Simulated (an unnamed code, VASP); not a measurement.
# Li2PdN2 in two plane-wave programs, part 2 of 2

One calculation is typed for both programs; each brings its own data sets. How far apart do they land? The cell is taken from a series of runs on this material, whose earlier steps may have relaxed, scaled, displaced or heated it; both programs get it as it stands.

VASP 6.6.1 and the unnamed code.

So far: Starting point; VASP: relaxation of cell and atoms, PBEsol.

## (3) the unnamed code: relaxation of cell and atoms, PBEsol

Level of this step: the unnamed code beside VASP: Kohn-Sham DFT, plane waves, PBEsol (unnamed code).

The unnamed code runs on its PAW soft_1 files.

The same cell, functional, mesh and smearing now go to the unnamed code, which takes its cutoff from its data sets.

Input file input.yaml:

```yaml
crystal:
  lattice:
    - [3.328, 0.0, 0.0]
    - [-1.664, 2.882132544, 0.0]
    - [0.0, 0.0, 5.101]
  atoms:
    - { symbol: Pd, position: [0.0, 0.0, 0.0] }
    - { symbol: "N", position: [0.333333333, 0.666666667, 0.2173] }
    - { symbol: "N", position: [0.666666667, 0.333333333, 0.7827] }
    - { symbol: Li, position: [0.333333333, 0.666666667, 0.6507] }
    - { symbol: Li, position: [0.666666667, 0.333333333, 0.3493] }
kpoints:
  mp_grid: { grid: [9, 9, 5] }
scf:
  occupations: { method: fermi_dirac, width: 0.05 }
hamiltonian:
  xc: pbesol
  pseudopotentials: { kind: paw, paw: { folder: soft_1 }, xc_functional: pbe }
relax:
  f_tol: 0.015
  max_steps: 70
  cell: {}
output:
  forces: true
  stress: true
```

Started as:

```console
> dft run input.yaml --threads 4 --pin off --max-ram 8192MiB --backend cpu --events-out ev --progress --plain --runs-dir out
```

Numbers of over 12 decimals in the logs are rounded to 6 here.

Log:

```text
Engine: dft, aarch64-unknown-linux-gnu
Pseudopotentials: kind: paw
Pseudopotential: Pd, paw, valence charge 18, recommended cutoff 420 eV (normal), soft_1/Pd.paw
Pseudopotential: N, paw, valence charge 5, recommended cutoff 420 eV (normal), soft_1/N.paw
Pseudopotential: Li, paw, valence charge 3, recommended cutoff 420 eV (normal), soft_1/Li.paw
Functional definition: PBEsol
  exchange = pbesol_x
  correlation = pbesol_c
Crystal: 5 atoms, lattice volume = 48.927 Å³
Basis set: ecut = 420 eV, 953 PW (Γ), exchange–correlation on 48×48×72 points (8 copies of the dense FFT grid, shifted against one another)
Bands: 22, of which v1, the nominal top of the filled ones, is band 17 counted from 1 (16 counted from 0)
Symmetry: 12 space group operations
Space group: P-3m1 (ITA 164), of the structure as read, at distance tolerance 3.7e-5 Å
k-points: 50 of 405
Non-local potential: Pd, projectors of the file, l = 0: 2, l = 1: 2, l = 2: 2, l = 3: 1
Non-local potential: N, projectors of the file, l = 0: 2, l = 1: 2, l = 2: 1
Non-local potential: Li, projectors of the file, l = 0: 3, l = 1: 2, l = 2: 1
PAW form: soft (Blöchl's): semilocal exchange-correlation on the pseudo side does not see the compensation charge
PAW frozen core: Pd, regenerated for the run's functional, and the local potential with it (the file was generated under x = pbe(κ = 0.804, μ = 0.219515), c = pbe(β = 0.066725))
PAW frozen core: N, regenerated for the run's functional, and the local potential with it (the file was generated under x = pbe(κ = 0.804, μ = 0.219515), c = pbe(β = 0.066725))
PAW one-centre angular grid: Pd, 590 points (default); XC on 64 Gauss nodes
PAW one-centre angular grid: N, 110 points (default); XC on 64 Gauss nodes
PAW one-centre angular grid: Li, 110 points (default); XC on 64 Gauss nodes
Initial density: superposition of atomic densities (chi_scale 0.1, normalization cell, long waves kept (reshape's long-wave potential 0.01 eV rms))
Initial wavefunctions: pseudopotential atomic-orbital guess
Functional: x = pbesol(κ = 0.804, μ = 0.123457), c = pbesol(β = 0.046)
SCF iter   1: F=—  HF=-8076.438437 eV  |F-HF|=—  |Δ(HF+E_count)|=         —  Δρ=2.26e-1  dr2=4.19e1  ethr=3.10e-3  ⟨swp⟩=5.2  Hψ=4179  notcnv=0
preconditioner: auto → Resta (q_TF=auto, 2.568 Å⁻¹)  ε∞=7.6  [insulator: Δε(μ)=0.866 eV  Ē_g=9.713 eV  σ=0.050 eV  W_gap=1.00  n_scr=22 (ndim 8)  ℏωp=24.9 eV  f_vac=0.000  D(μ)=0.00/eV (n_scr^D=0)  ε∞_Penn≈7.6]
SCF iter   2: F=—  HF=-8070.935784 eV  |F-HF|=—  |Δ(HF+E_count)|=    5.50e0  Δρ=8.91e-2  dr2=7.92e0  ethr=3.10e-3  ⟨swp⟩=3.0  Hψ=2814  notcnv=0  defer=5
SCF iter   3: F=—  HF=-8069.572296 eV  |F-HF|=—  |Δ(HF+E_count)|=    1.36e0  Δρ=1.86e-2  dr2=1.55e-1  ethr=3.10e-3  ⟨swp⟩=3.1  Hψ=2139  notcnv=0  defer=5
SCF iter   4: F=—  HF=-8069.524879 eV  |F-HF|=—  |Δ(HF+E_count)|=   4.74e-2  Δρ=4.50e-3  dr2=1.59e-2  ethr=4.57e-4  ⟨swp⟩=3.0  Hψ=2339  notcnv=0  defer=3
SCF iter   5: F=—  HF=-8069.522770 eV  |F-HF|=—  |Δ(HF+E_count)|=   2.11e-3  Δρ=1.09e-3  dr2=6.07e-4  ethr=4.66e-5  ⟨swp⟩=1.8  Hψ=1279  notcnv=0  defer=3
SCF iter   6: F=—  HF=-8069.522807 eV  |F-HF|=—  |Δ(HF+E_count)|=   3.71e-5  Δρ=2.31e-4  dr2=2.86e-5  ethr=1.79e-6  ⟨swp⟩=2.1  Hψ=1757  notcnv=0  defer=3
SCF iter   7: F=—  HF=-8069.522854 eV  |F-HF|=—  |Δ(HF+E_count)|=   4.68e-5  Δρ=4.86e-5  dr2=1.54e-6  ethr=8.40e-8  ⟨swp⟩=2.7  Hψ=1754  notcnv=0  defer=3
SCF iter   8: F=—  HF=-8069.522854 eV  |F-HF|=—  |Δ(HF+E_count)|=   4.23e-7  Δρ=2.61e-5  dr2=3.40e-7  ethr=2.94e-10  ⟨swp⟩=4.2  Hψ=3566  notcnv=0
SCF iter   9: F=-8069.522854 eV  HF=-8069.522854 eV  |F-HF|=1.21e-8  |Δ(HF+E_count)|=   1.86e-8  Δρ=6.62e-6  dr2=2.55e-8  ethr=2.94e-10  ⟨swp⟩=4.0  Hψ=3448  notcnv=0
SCF 1 converged in 9 iterations: F = -8069.522854 eV  dr2 = 2.55e-8
  greatest PAW one-centre occupation: 1.000 electrons in one spin orbital (limit 2), on the Li atom at site 4 (counted from 0), in its partial waves of l = 0
relax step   1: F+E_penalty+E_count = -8069.52285446 eV  Δ(F+E_penalty+E_count) = +0.000e0 eV  max|allowed force component| = 7.770e-1 eV/Å  Δτ_max = 0.0000 Å  P = -13.371 GPa  Ω = 48.927 Å³  (9 SCF iters, dr2 threshold 1.00e-7 eV, accepted)
[...]
relax step   5: F+E_penalty+E_count = -8069.77210455 eV  Δ(F+E_penalty+E_count) = -1.608e-5 eV  max|allowed force component| = 8.387e-4 eV/Å  Δτ_max = 0.0004 Å  P = +0.003 GPa  Ω = 44.650 Å³  energy of the carried Pulay correction = +6.718e-3 eV  (5 SCF iters, dr2 threshold 1.14e-8 eV, accepted)
[...]
relax step   6: F+E_penalty+E_count = -8069.76770998 eV  Δ(F+E_penalty+E_count) = +4.395e-3 eV  max|allowed force component| = 8.368e-4 eV/Å  Δτ_max = 0.0000 Å  P = -0.147 GPa  Ω = 44.650 Å³  stress off target by 1.74e-1 GPa  SCF on the basis re-selected at this cell (its energy is not comparable with the rows above)  (6 SCF iters)
[...]
relax step   7: F+E_penalty+E_count = -8069.76780919 eV  Δ(F+E_penalty+E_count) = -9.921e-5 eV  max|allowed force component| = 1.599e-3 eV/Å  Δτ_max = 0.0005 Å  P = +0.009 GPa  Ω = 44.604 Å³  energy of the carried Pulay correction = +7.774e-5 eV  (5 SCF iters, dr2 threshold 7.55e-8 eV, accepted)
[...]
relax step   8: F+E_penalty+E_count = -8069.76774449 eV  Δ(F+E_penalty+E_count) = +6.470e-5 eV  max|allowed force component| = 1.554e-3 eV/Å  Δτ_max = 0.0000 Å  P = +0.007 GPa  Ω = 44.604 Å³  stress off target by 8.99e-3 GPa  SCF on the basis re-selected at this cell (its energy is not comparable with the rows above)  (5 SCF iters)
basis re-selected at this cell: Δ(F+E_penalty+E_count) = +6.470e-5 eV, ΔP = -0.002 GPa vs the last step (what re-selecting the basis moved, of the pressure what is left beyond the Pulay correction that the steps carried, after the strain that the cell walked since its last selection, with what the two solves' SCF thresholds leave and, on support functions, any second-order correction that the steps lacked; it is no m [...]
SCF converged after 5 iterations
Free energy (F): -8069.767744 eV
Harris-Foulkes:  -8069.767744 eV  (|F-HF|=1.82e-12)
Internal energy: -8069.767737 eV  (E = F + TS)
E sigma→0 (E₀):  -8069.767741 eV
Entropy (-TS):   -0.000007 eV (-0.001 meV/atom)
Fermi energy:    11.322172 eV
--- Per-component energies (eV) ---
  E_band       = -401.184667
  E_kinetic    = 732.638377
  E_local      = -3456.289044  (includes V_loc(G=0)·N_el)
  E_nonlocal   = 403.032018
  E_hartree    = 1380.980436
  E_xc         = -273.829537
  E_vxc        = -348.610427  (∫ρ·V_xc dr)
  E_paw        = -4032.882482  (= ΣΔE_a)
  E_vpaw       = -493.918646  (= ΣTr[D̂ρ^β])
  E_aug_tail   = 0.002303  (compensation charges beyond the density's cutoff)
  E_ewald      = -2823.778531
  E_core_change = 0.358723  (= ΣΔE_core)
  E_smearing   = -0.000007  (= −TS)
  E_closure    = 0.000000  (closes the sum)
  Σ components = -8069.767744   (vs F -8069.767744, Δ=0.00e0)
--- Forces (eV/Å), atoms counted from 1 ---
  atom   1  Pd     0.00000000     0.00000000     0.00000000
  atom   2  N      0.00000000     0.00000000    -0.00080286
  atom   3  N     -0.00000000     0.00000000     0.00080286
  atom   4  Li     0.00000000    -0.00000000    -0.00155438
  atom   5  Li    -0.00000000     0.00000000     0.00155438
  max |Σ_I F_I| component: 4.63e-18 eV/Å
--- Stress (GPa, compression-positive) ---
        0.006103      -0.000000      -0.000000
        0.000000       0.006103       0.000000
       -0.000000       0.000000       0.008989
  P = ⅓ Tr σ = 0.0071 GPa (0.071 kbar)
--- Relaxed structure (6 steps of the walk, 6 accepted, 2 SCFs on fresh bases) ---
  F+E_penalty+E_count = -8069.76774449 eV   max|allowed force component| = 1.554e-3 eV/Å   (the final SCF, on the basis selected at the relaxed cell)
  cell:  # Å, volume = 44.6042 Å³
    - [3.189240, 0, 0]
    - [-1.594620, 2.761963, 0]
    - [0, 0, 5.063728]
  atoms:
    - { symbol: Pd, position: [0, 0, -1.2540272138138554e-19] }
    - { symbol: N, position: [0.333333, 0.666667, 0.211743] }
    - { symbol: N, position: [0.666667, 0.333333, 0.788257] }
    - { symbol: Li, position: [0.333333, 0.666667, 0.644487] }
    - { symbol: Li, position: [0.666667, 0.333333, 0.355513] }
```

It took 4.6 s on 4 threads of Arm Neoverse V2, shared host; peak memory 0.34 GiB.

## (4) Side by side

Known differences besides the potentials themselves: the data sets hold 34 valence electrons in the unnamed code (on its PAW soft_1 files) and 26 in VASP; the cutoff is 420 eV in the unnamed code and 600 eV in VASP; the unnamed code makes its cores anew for this functional, VASP keeps those of its PBE data sets; the unnamed code adds a Pulay correction to the stress that steers its cell, VASP none. Total energies have different zeros and are not compared.

Both answers:

| quantity | unnamed code | VASP | difference |
| --- | --- | --- | --- |
| volume (Å³) | 44.60 | 44.61 | -0.02 % |
| edge a after relaxation, in the typed setting (Å) | 3.189 | 3.191 | -0.07 % |
| edge c after relaxation, in the typed setting (Å) | 5.064 | 5.058 | +0.11 % |

## (5) Results

| Property | Result |
| --- | --- |
| difference in edge c after relaxation, in the typed setting (relaxation of cell and atoms, PBEsol) | 0.11 % |

In words: The difference in edge c after relaxation, in the typed setting is 0.11 % (relaxation of cell and atoms, PBEsol), within the 1.2 % picked in this series as the mark of a large difference, as far as the stopping tolerances let one tell. The data sets hold unlike numbers of valence electrons (34 in the unnamed code and 26 in VASP), so part of the differences may come from the potentials. How closely two codes agree says nothing of how well the functional describes the real material.

[Lines on the potential files, build, host, timing and source positions are cut from VASP's logs without a mark.]

[Logs are printed without paths, hosts, clocks, repeated set-up lines and the standing remarks that a program may print on its own settings, such as how far it seeks lower states.]

[Hosts, paths, dates, database ids (printed as entryN), source tags and the programs' standing remarks are cut or masked in the printed files.]

[VASP runs that did not converge can be left out without a line of their own.]
